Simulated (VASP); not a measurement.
# IrRh3 (P4/mmm) in VASP: single point with PBE

Aim: the single point of IrRh3 with PBE.

All numbers are computed with VASP 6.6.1; they aren't measurements. Logs are shortened: lines on timing, memory, paths and dates and some standing lists are left out, and cuts for length are marked.

**1. The cell of the first run**

It takes space group P4/mmm (No. 123, tetragonal). Conventional cell: a = 2.715 Å, b = 2.715 Å, c = 7.682 Å, α = 90.00°, β = 90.00°, γ = 90.00°. Within 3.6 Å of Ir (site symmetry 4/mmm) lie 8 Rh at 2.71 Å and 4 Ir at 2.71 Å. Within 3.6 Å of Rh (site symmetry 4mm) lie 4 Ir at 2.71 Å and 8 Rh at 2.71 to 2.72 Å. Within 3.6 Å of Rh (site symmetry 4/mmm) lie 12 Rh at 2.71 to 2.72 Å.

**2. Single point, PBE**

Contents of POSCAR:

```
IrRh3
1.0
    2.7148296425      0.0000000000      0.0000000000
    0.0000000000      2.7148296425      0.0000000000
    0.0000000000      0.0000000000      7.6821780267
Ir Rh
1 3
Direct
    0.5000000000      0.5000000000      0.5000000000
    0.0000000000      0.0000000000      0.7486500218
    0.5000000000      0.5000000000      0.0000000000
    0.0000000000      0.0000000000      0.2513499782
```

Contents of INCAR.step1:

```
SYSTEM = IrRh3
PREC     = Accurate       ! precision mode
ENCUT    = 400            ! plane-wave cutoff, eV
EDIFF    = 1E-6           ! SCF threshold, eV
ISMEAR   = 0              ! smearing method
SIGMA    = 0.1            ! smearing width, eV
LREAL    = .FALSE.        ! projectors in reciprocal space
LASPH    = .TRUE.         ! aspherical terms in the spheres
NELM     = 120            ! most SCF steps
ALGO     = Normal         ! electronic algorithm
ISIF     = 2              ! what is computed and relaxed
LWAVE    = .FALSE.        ! write WAVECAR
LCHARG   = .TRUE.         ! write CHGCAR
LMAXMIX  = 4              ! l up to which the mixer works
GGA      = PE             ! functional
NBANDS   = 35             ! bands
GGA_COMPAT= .FALSE.      
NEDOS    = 2001           ! points of the DOS
LORBIT   = 11             ! projections on sites
```

Contents of KPOINTS.step1:

```
Automatic mesh
0
G
  16 16 6
  0 0 0
```

Contents of INCAR.step2:

```
SYSTEM = IrRh3
PREC     = Accurate       ! precision mode
ENCUT    = 400            ! plane-wave cutoff, eV
EDIFF    = 1E-6           ! SCF threshold, eV
ISMEAR   = -5             ! smearing method
SIGMA    = 0.1            ! smearing width, eV
LREAL    = .FALSE.        ! projectors in reciprocal space
LASPH    = .TRUE.         ! aspherical terms in the spheres
NELM     = 120            ! most SCF steps
ALGO     = Normal         ! electronic algorithm
ISIF     = 2              ! what is computed and relaxed
LWAVE    = .FALSE.        ! write WAVECAR
LCHARG   = .FALSE.        ! write CHGCAR
LMAXMIX  = 4              ! l up to which the mixer works
GGA      = PE             ! functional
LORBIT   = 11             ! projections on sites
NEDOS    = 1001           ! points of the DOS
ICHARG   = 11             ! starting density
GGA_COMPAT= .FALSE.
```

Contents of KPOINTS.step2:

```
Automatic mesh
0
G
  24 24 9
  0 0 0
```

Potentials or basis: VASP PAW PBE potentials, release 64 (Ir, Rh_pv).

Run with:

```
cat potpaw_PBE.64/Ir/POTCAR potpaw_PBE.64/Rh_pv/POTCAR > POTCAR
cp INCAR.step1 INCAR
cp KPOINTS.step1 KPOINTS
mpirun -np 1 vasp_std > vasp.out
cp INCAR.step2 INCAR
cp KPOINTS.step2 KPOINTS
mpirun -np 1 vasp_std > vasp.out
```

OUTCAR:

```text
SYSTEM = IrRh3
   PREC = Accurate
   ENCUT = 400
   EDIFF = 1E-6
   ISMEAR = -5
   LREAL = .FALSE.
   LASPH = .TRUE.
   NELM = 120
   ISIF = 2
   GGA = PE
   LORBIT = 11
   ICHARG = 11

 ion  position               nearest neighbor table
   1  0.500  0.500  0.500-   2 2.71   4 2.71   2 2.71   4 2.71   2 2.71   4 2.71   2 2.71   4 2.71

   2  0.000  0.000  0.749-   1 2.71   1 2.71   1 2.71   1 2.71   3 2.72   3 2.72   3 2.72   3 2.72

   3  0.500  0.500  0.000-   2 2.72   4 2.72   2 2.72   4 2.72   2 2.72   4 2.72   2 2.72   4 2.72

   4  0.000  0.000  0.251-   1 2.71   1 2.71   1 2.71   1 2.71   3 2.72   3 2.72   3 2.72   3 2.72

  LATTYP: Found a simple tetragonal cell.
 ALAT       =     2.7148296425
 C/A-ratio  =     2.8297090567

  Lattice vectors:

 A1 = (   2.7148296425,   0.0000000000,   0.0000000000)
 A2 = (   0.0000000000,   2.7148296425,   0.0000000000)
 A3 = (   0.0000000000,   0.0000000000,   7.6821780267)

Analysis of symmetry for initial positions (statically):
=====================================================================
 Subroutine PRICEL returns:
 Original cell was already a primitive cell.

 Routine SETGRP: Setting up the symmetry group for a
 simple tetragonal supercell.

 Subroutine GETGRP returns: Found 16 space group operations
 (whereof 16 operations were pure point group operations)
 out of a pool of 16 trial point group operations.

The static configuration has the point symmetry D_4h.

Analysis of symmetry for dynamics (positions and initial velocities):
=====================================================================
 Subroutine PRICEL returns:
 Original cell was already a primitive cell.

 Routine SETGRP: Setting up the symmetry group for a
 simple tetragonal supercell.

 Subroutine GETGRP returns: Found 16 space group operations
 (whereof 16 operations were pure point group operations)
 out of a pool of 16 trial point group operations.

The dynamic configuration has the point symmetry D_4h.

 Subroutine INISYM returns: Found 16 space group operations
 (whereof 16 operations are pure point group operations),
 and found     1 'primitive' translations

----------------------------------------------------------------------------------------

                                     Primitive cell

  volume of cell :      56.6200

  direct lattice vectors                    reciprocal lattice vectors
     2.714829642  0.000000000  0.000000000     0.368347238  0.000000000  0.000000000
     0.000000000  2.714829642  0.000000000     0.000000000  0.368347238  0.000000000
     0.000000000  0.000000000  7.682178027     0.000000000  0.000000000  0.130171417

  length of vectors
     2.714829642  2.714829642  7.682178027     0.368347238  0.368347238  0.130171417

  position of ions in fractional coordinates (direct lattice)
     0.500000000  0.500000000  0.500000000
     0.000000000  0.000000000  0.748650022
     0.500000000  0.500000000  0.000000000
     0.000000000  0.000000000  0.251349978

  ion indices of the primitive-cell ions
   primitive index   ion index
                 1           1
                 2           2
                 3           3
                 4           4

----------------------------------------------------------------------------------------

 KPOINTS: Automatic mesh

Automatic generation of k-mesh.
 Grid dimensions read from file:
 generate k-points for:   24   24    9

 Generating k-lattice:

  Cartesian coordinates                     Fractional coordinates (reciprocal lattice)
     0.015347802  0.000000000  0.000000000     0.041666667  0.000000000  0.000000000
     0.000000000  0.015347802  0.000000000     0.000000000  0.041666667  0.000000000
     0.000000000  0.000000000  0.014463491     0.000000000  0.000000000  0.111111111

  Length of vectors
     0.015347802  0.015347802  0.014463491

  Shift w.r.t. Gamma in fractional coordinates (k-lattice)
     0.000000000  0.000000000  0.000000000

 TETIRR: Found   7788 inequivalent tetrahedra from    31104

 Subroutine IBZKPT returns following result:
 ===========================================

 Found    455 irreducible k-points:

 Following reciprocal coordinates:
            Coordinates               Weight
  0.000000  0.000000  0.000000      1.000000
  0.041667  0.000000  0.000000      4.000000
  0.083333  0.000000  0.000000      4.000000
  0.125000  0.000000  0.000000      4.000000
  0.166667  0.000000  0.000000      4.000000
  0.208333  0.000000  0.000000      4.000000
[... 16 lines left out ...]
  0.416667  0.041667  0.000000      8.000000
  0.458333  0.041667  0.000000      8.000000
 [... further k-points ...]
   k-points           NKPTS =    455   k-points in BZ     NKDIM =    455   number of bands    NBANDS=     32
   number of dos      NEDOS =   1001   number of ions     NIONS =      4
   total plane-waves  NPLWV =  16200
   dimension x,y,z NGX =    18 NGY =   18 NGZ =   50
   dimension x,y,z NGXF=    36 NGYF=   36 NGZF=  100
   ions per type =               1   3
   NGX,Y,Z   is equivalent  to a cutoff of  11.02, 11.02, 10.82 a.u.
   NGXF,Y,Z  is equivalent  to a cutoff of  22.05, 22.05, 21.64 a.u.
 SYSTEM =  IrRh3
   PREC   = accura    normal or accurate (medium, high low for compatibility)
   ISTART =      0    job   : 0-new  1-cont  2-samecut
   ICHARG =     11    charge: 1-file 2-atom 10-const
   ISPIN  =      1    spin polarized calculation?
   LNONCOLLINEAR =      F non collinear calculations
   LSORBIT =      F    spin-orbit coupling
   LASPH  =      T    aspherical Exc in radial PAW
   ENCUT  =  400.0 eV  29.40 Ry    5.42 a.u.   4.43  4.43 12.53*2*pi/ulx,y,z
   NELM   =    120;   NELMIN=  2; NELMDL=  0     # of ELM steps
   EDIFF  = 0.1E-05   stopping-criterion for ELM
   LREAL  =      F    real-space projection
   EDIFFG = 0.1E-04   stopping-criterion for IOM
   NSW    =      0    number of steps for IOM
   IBRION =     -1    ionic relax: 0-MD 1-quasi-New 2-CG
   NFREE  =      0    steps in history (QN), initial steepest desc. (CG)
   ISIF   =      2    stress and relaxation
   ISYM   =      2    0-nonsym 1-usesym 2-fastsym
   POTIM  = 0.5000    time-step for ionic-motion
   TEBEG  =    0.0;   TEEND  =   0.0 temperature during run
   PSTRESS=    0.0 pullay stress
   NELECT =      54.0000    total number of electrons
   NUPDOWN=      -1.0000    fix difference up-down
   EMIN   =  10.00;   EMAX   =-10.00  energy-range for DOS
   EFERMI =   0.00;   METHOD = LEGACY
   ISMEAR =    -5;   SIGMA  =   0.10  broadening in eV -4-tet -1-fermi 0-gaus
   EFERMI_NEDOS =   21; number of points for ismear=-14 and -15
   IALGO  =     38    algorithm
   IMIX   =      4    mixing-type and parameters
     AMIX     =   0.40;   BMIX     =  1.00
     AMIX_MAG =   1.60;   BMIX_MAG =  1.00
  volume/ion in A,a.u.               =      14.15        95.52
  Fermi-wavevector in a.u.,A,eV,Ry     =   1.611448  3.045195 35.331119  2.596764
  Thomas-Fermi vector in A             =   2.706836
   LORBIT       =     11    0 simple, 1 ext, 2 COOP (PROOUT), +10 PAW based schemes
   GGA     = PE    functional components
   LHFCALC =     F    Hartree Fock is set to
   AEXX    =    0.0000 exact exchange contribution
   IVDW    =     0    specifies the selected vdW correction
   LEPSILON=     F    determine dielectric tensor
   LRPA    =     F    only Hartree local field effects (RPA)
 non-spin polarized calculation
 Fermi weights with tetrahedron method with Bloechl corrections
  energy-cutoff  :      400.00
  volume of cell :       56.62
 maximum number of plane-waves:      1051
 NGX is ok and might be reduce to    18

 number of electron      53.9999957 magnetization

 Free energy of the ion-electron system (eV)
  ---------------------------------------------------
  ext. energy  EPLUGINS =         0.00000000
  ---------------------------------------------------
  free energy    TOTEN  =       -30.66921882 eV

  energy without entropy =      -30.66921882  energy(sigma->0) =      -30.66921882

 E-fermi :  11.0928     XC(G=0): -13.8837

 val. band max:       11.1581462743   @ k =   0.3750   0.3750   0.3333
 cond. band min:      11.0261265400   @ k =   0.1250   0.1250   0.3333
 fundamental gap:     -0.1320197343
 Fermi energy:        11.0928013151

 k-point     1 :       0.0000    0.0000    0.0000
  band No.  band energies     occupation
      1     -35.8070      2.00000
      2     -35.6874      2.00000
      3     -35.4971      2.00000
      4     -35.4971      2.00000
      5     -35.4682      2.00000
      6     -35.4682      2.00000
[... 24 lines left out ...]
     31      12.1855      0.00000
     32      12.1855      0.00000

 k-point     2 :       0.0417    0.0000    0.0000
  band No.  band energies     occupation
      1     -35.8053      2.00000
      2     -35.6882      2.00000
      3     -35.5024      2.00000
      4     -35.4962      2.00000
      5     -35.4766      2.00000
      6     -35.4677      2.00000
[... 24 lines left out ...]
     31      11.8862      0.00000
     32      12.1678      0.00000

 k-point     3 :       0.0833    0.0000    0.0000
  band No.  band energies     occupation
      1     -35.8004      2.00000
      2     -35.6907      2.00000
      3     -35.5177      2.00000
      4     -35.4999      2.00000
      5     -35.4934      2.00000
      6     -35.4660      2.00000
[... 24 lines left out ...]
     31      11.5765      0.00000
     32      12.1149      0.00000

 k-point     4 :       0.1250    0.0000    0.0000
  band No.  band energies     occupation
      1     -35.7930      2.00000
      2     -35.6959      2.00000
      3     -35.5428      2.00000
      4     -35.5340      2.00000
      5     -35.4891      2.00000
      6     -35.4635      2.00000
[... 24 lines left out ...]
     31      11.3881      0.00000
     32      12.0283      0.00000

 k-point     5 :       0.1667    0.0000    0.0000
  band No.  band energies     occupation
      1     -35.7840      2.00000
      2     -35.7047      2.00000
      3     -35.5744      2.00000
      4     -35.5744      2.00000
      5     -35.4833      2.00000
      6     -35.4606      2.00000
[... 584 lines left out ...]
     31      12.2900      0.00000
     32      12.3783      0.00000

 k-point    22 :       0.3750    0.0417    0.0000
  band No.  band energies     occupation
      1     -35.8422      2.00000
      2     -35.7987      2.00000
      3     -35.7588      2.00000
      4     -35.6619      2.00000
      5     -35.4600      2.00000
      6     -35.4491      2.00000
[... 24 lines left out ...]
     31      12.4686      0.00000
     32      12.4835      0.00000

 k-point    23 :       0.4167    0.0417    0.0000
  band No.  band energies     occupation
      1     -35.8669      2.00000
      2     -35.8140      2.00000
      3     -35.7866      2.00000
      4     -35.6531      2.00000
      5     -35.4586      2.00000
      6     -35.4463      2.00000
[... 24 lines left out ...]
     31      12.5084      0.00000
     32      12.7444      0.00000

 k-point    24 :       0.4583    0.0417    0.0000
  band No.  band energies     occupation
      1     -35.8832      2.00000
      2     -35.8220      2.00000
      3     -35.8065      2.00000
      4     -35.6465      2.00000
      5     -35.4590      2.00000
      6     -35.4446      2.00000
[... 24 lines left out ...]
     31      12.4651      0.00000
     32      13.3263      0.00000

 [... further k-points ...]
[... 5 lines left out ...]
  --------------------------------------------------------------------------------------
  -------------------------------------------------------------------------------------
  Total       -0.3444392     -0.3444392     -0.3503790      0.0000000      0.0000000      0.0000000
  in kB       -9.7466100     -9.7466100     -9.9146885      0.0000000      0.0000000      0.0000000
  external PRESSURE =      -9.8026362 kB  Pullay stress =       0.0000000 kB

 VOLUME and BASIS-vectors are now :
 -----------------------------------------------------------------------------
  energy-cutoff  :      400.00
  volume of cell :       56.62
      direct lattice vectors                 reciprocal lattice vectors
     2.714829642  0.000000000  0.000000000     0.368347238  0.000000000  0.000000000
     0.000000000  2.714829642  0.000000000     0.000000000  0.368347238  0.000000000
     0.000000000  0.000000000  7.682178027     0.000000000  0.000000000  0.130171417

 POSITION                                       TOTAL-FORCE (eV/Angst)
 -----------------------------------------------------------------------------------
      1.35741      1.35741      3.84109        -0.000000      0.000000      0.000000
      0.00000      0.00000      5.75126         0.000000     -0.000000      0.011748
      1.35741      1.35741      0.00000        -0.000000      0.000000      0.000000
      0.00000      0.00000      1.93092        -0.000000      0.000000     -0.011748
 -----------------------------------------------------------------------------------
    total drift:                                0.000000      0.000000      0.000000

  FREE ENERGIE OF THE ION-ELECTRON SYSTEM (eV)
  ---------------------------------------------------
  free  energy   TOTEN  =       -30.6692188186 eV

  energy  without entropy=      -30.6692188186  energy(sigma->0) =      -30.66921882

 total charge

# of ion       s       p       d       tot
------------------------------------------
    1        0.687   0.676   6.903   8.266
    2        0.398   6.305   7.062  13.765
    3        0.400   6.279   7.067  13.746
    4        0.398   6.305   7.062  13.765
--------------------------------------------------
tot          1.883  19.564  28.095  49.542
```

It took 12 min on 1 thread of Oxide Virtual Turin-like, shared host; peak memory 0.53 GiB.

What came out:

- Valence electrons inside the program's atomic spheres: Ir 8.27; Rh 13.77, 13.75 (each value once)

Caveat: spin-orbit coupling is left out, which moves the levels of the heavy elements.
